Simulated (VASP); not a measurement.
Level of theory: LDA (Ceperley-Alder, Perdew-Zunger) + U (Dudarev), VASP's LDA PAW potentials (set 64) (plane waves; VASP 6.6.1).

A VASP calculation is set up with these files.

KPOINTS:
```
Automatic mesh
0
Gamma
4 4 4
0.5 0.5 0.5
```

### INCAR
```
# general
SYSTEM  =MnF2
PREC    =Accurate
ENCUT   =400
LREAL   =.FALSE.   # projection in real space or not
LASPH   =.TRUE.   # aspherical one-centre terms

# electronic loop
EDIFF   =1E-04
NELM    =100   # most electronic steps
ALGO    =Normal   # blocked Davidson
LMAXMIX =4   # l cut-off of mixed one-centre charges

# smearing
ISMEAR  =1
SIGMA   =0.2   # width (eV)

# spin
ISPIN   =2   # spin-polarised

# DFT+U
LDAU    =.TRUE.
LDAUTYPE=2
LDAUL   =2 -1
LDAUU   =3.9 0
LDAUJ   =0 0

# ions
ISIF    =2   # forces and stress, cell fixed

# output
LWAVE   =.FALSE.
LCHARG  =.FALSE.
LORBIT  =11
```

POSCAR:
```
MnF2
1
    4.8730600000     0.0000000000     0.0000000000
    0.0000000000     4.8730600000     0.0000000000
    0.0000000000     0.0000000000     3.3104300000
Mn F
2 4
Direct
  0.4974010000   0.4980390000   0.5049580000
  0.0001680000  -0.0053440000  -0.0094620000
  0.6985590000   0.6974220000  -0.0004720000
  0.3011810000   0.3089150000  -0.0008290000
  0.8080540000   0.1919810000   0.4967360000
  0.1946360000   0.8089870000   0.5090680000
```

POTCAR, in this order: Mn_pv F (LDA.64 set). Program: vasp_std. The INCAR's line for the spin-polarised start is left out here.

Output of the run:

**OSZICAR**
```
       N       E                     dE             d eps       ncg     rms          rms(c)
DAV:   1     0.611744716556E+03    0.61174E+03   -0.26520E+04  4656   0.142E+03
DAV:   2     0.150863713134E+02   -0.59666E+03   -0.56118E+03  5020   0.445E+02
DAV:   3    -0.389300628296E+02   -0.54016E+02   -0.53466E+02  5000   0.149E+02
DAV:   4    -0.398741581110E+02   -0.94410E+00   -0.94194E+00  5072   0.214E+01
DAV:   5    -0.398858299767E+02   -0.11672E-01   -0.11671E-01  4932   0.251E+00    0.220E+01
DAV:   6    -0.391275729098E+02    0.75826E+00   -0.20545E+01  5168   0.342E+01    0.172E+01
DAV:   7    -0.399703554228E+02   -0.84278E+00   -0.17476E+00  4864   0.123E+01    0.109E+01
DAV:   8    -0.396404955448E+02    0.32986E+00   -0.31637E-01  5040   0.569E+00    0.696E+00
DAV:   9    -0.401458787777E+02   -0.50538E+00   -0.80223E-02  5068   0.344E+00    0.973E-01
DAV:  10    -0.401433214049E+02    0.25574E-02   -0.16769E-02  5020   0.957E-01    0.334E-01
DAV:  11    -0.401431806244E+02    0.14078E-03   -0.35761E-03  4868   0.348E-01    0.923E-02
DAV:  12    -0.401432159723E+02   -0.35348E-04   -0.11636E-04  3204   0.858E-02
   1 F= -.40143216E+02 E0= -.40144217E+02  d E =0.300312E-02  mag=    10.0000
```

**OUTCAR**
```
------------------------ aborting loop because EDIFF is reached ----------------------------------------
  FORCE on cell =-STRESS in cart. coord.  units (eV):
  Direction    XX          YY          ZZ          XY          YZ          ZX
  --------------------------------------------------------------------------------------
  Total       -6.7197761     -6.7260884     -7.1299723      0.1034538      0.0866563     -0.1446485
  in kB     -136.9548638   -137.0835130   -145.3150184      2.1084783      1.7661298     -2.9480610
  external PRESSURE =    -139.7844651 kB  Pullay stress =       0.0000000 kB
  volume of cell :       78.61
      direct lattice vectors                 reciprocal lattice vectors
     4.873060000  0.000000000  0.000000000     0.205209868  0.000000000  0.000000000
     0.000000000  4.873060000  0.000000000     0.000000000  0.205209868  0.000000000
     0.000000000  0.000000000  3.310430000     0.000000000  0.000000000  0.302075561
 POSITION                                       TOTAL-FORCE (eV/Angst)
 -----------------------------------------------------------------------------------
      2.42386      2.42697      1.67163         0.144734      0.019472     -0.121977
      0.00082      4.84702      3.27911         0.011014      0.273104      0.322422
      3.40412      3.39858      3.30887        -0.272643     -0.267908      0.056489
      1.46767      1.50536      3.30769         0.069177      0.023661      0.074433
      3.93770      0.93553      1.64441        -0.139329      0.123493     -0.069970
      0.94847      3.94224      1.68523         0.187046     -0.171822     -0.261396
 -----------------------------------------------------------------------------------
    total drift:                               -0.001733     -0.001300      0.002339
  FREE ENERGIE OF THE ION-ELECTRON SYSTEM (eV)
  ---------------------------------------------------
  free  energy   TOTEN  =       -40.1432159723 eV

  energy  without entropy=      -40.1462190926  energy(sigma->0) =      -40.14421701

 total charge

# of ion       s       p       d       tot
------------------------------------------
    1        0.170   6.148   4.944  11.262
    2        0.175   6.159   4.959  11.293
    3        1.757   4.367   0.000   6.125
    4        1.757   4.367   0.000   6.124
    5        1.757   4.366   0.000   6.123
    6        1.758   4.371   0.000   6.128
--------------------------------------------------
tot          7.374  29.778   9.903  47.055

 magnetization (x)

# of ion       s       p       d       tot
------------------------------------------
    1        0.020   0.017   4.622   4.659
    2        0.020   0.018   4.615   4.653
    3        0.007   0.057   0.000   0.063
    4        0.007   0.056   0.000   0.063
    5        0.007   0.056   0.000   0.062
    6        0.007   0.057   0.000   0.064
--------------------------------------------------
tot          0.066   0.262   9.237   9.565
```
(Selected blocks of OUTCAR.)

At this cut-off the stress carries a Pulay error, which pulls relaxed volumes low.  The run has a spin-polarised start. Other spin orders were not tried in this run.

The structure comes from a computed database's MnF2 entry; how it stands against other phases isn't given here. The cell was not relaxed at this level, atoms are displaced from their ideal sites. The k-mesh is coarse (spacing up to 0.47 per Å, 2π included), so the numbers may not be converged in it. The run is one of a series of settings (EDIFF = 1E-04, ISMEAR = 1, SIGMA = 0.2, KPOINTS 4×4×4 Γ-centred mesh shifted by (0.5, 0.5, 0.5) against the base run), some of them coarse on purpose.
